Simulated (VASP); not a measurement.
VASP runs on TiSe2 (space group P-3m1) share one base input (PBE GGA, plane waves, VASP's PBE PAW potentials (set 64)) and change the settings named in each case.

INCAR:
```
SYSTEM = TiSe2
PREC = Accurate
ENCUT = 300
EDIFF = 1E-6
NELM = 100
ALGO = Normal
LREAL = .FALSE.
LASPH = .TRUE.
ISMEAR = 0
SIGMA = 0.1
GGA = PE
LMAXMIX = 4
LWAVE = .FALSE.
LCHARG = .FALSE.
ISIF = 2
```

### POSCAR
```
TiSe2
1
    3.5498130000     0.0000000000     0.0000000000
   -1.7749060000     3.0742280000     0.0000000000
    0.0000000000     0.0000000000     6.3355700000
Ti Se
1 2
Direct
  0.0000000000   0.0000000000   0.0000000000
  0.3333330000   0.6666670000   0.2399300000
  0.6666670000   0.3333330000   0.7600700000
```

KPOINTS:
```
kpoints
0
G
  11 11 5
```

POTCAR, in this order: Ti_sv Se (PBE.64 set). Program: vasp_std.

```tsv
change	E(σ→0) (eV/atom)	pressure (GPa)	−TS (eV)
base run	-6.0631	1.17	-0.0031
GGA = PS	-6.4694	-2.21	-0.0037
GGA_COMPAT = .FALSE., LNONCOLLINEAR = .TRUE., LSORBIT = .TRUE., MAGMOM = 0.0 0.0 0.0 0.0 0.0 0.0 0.0 0.0 0.0, program vasp_ncl	-6.0790	1.13	-0.0036
KPOINTS 6×6×3 Γ-centred mesh	(withheld)	(withheld)	(withheld)
LDAU = .TRUE., LDAUJ = 0 0, LDAUL = 2 -1, LDAUTYPE = 2, LDAUU = 8.0 0	-4.3353	7.39	0.0000
```

Fill in the missing entries.

- KPOINTS 6×6×3 Γ-centred mesh, E(σ→0) (eV/atom): -6.0582
- KPOINTS 6×6×3 Γ-centred mesh, pressure (GPa): 1.12
- KPOINTS 6×6×3 Γ-centred mesh, −TS (eV): -0.0061

Energies of different potentials or functionals have different zeros.

The structure comes from a computed database's TiSe2 entry; how it stands against other phases isn't given here. The cell was not relaxed at this level, its lattice was scaled by up to 2.5 %.
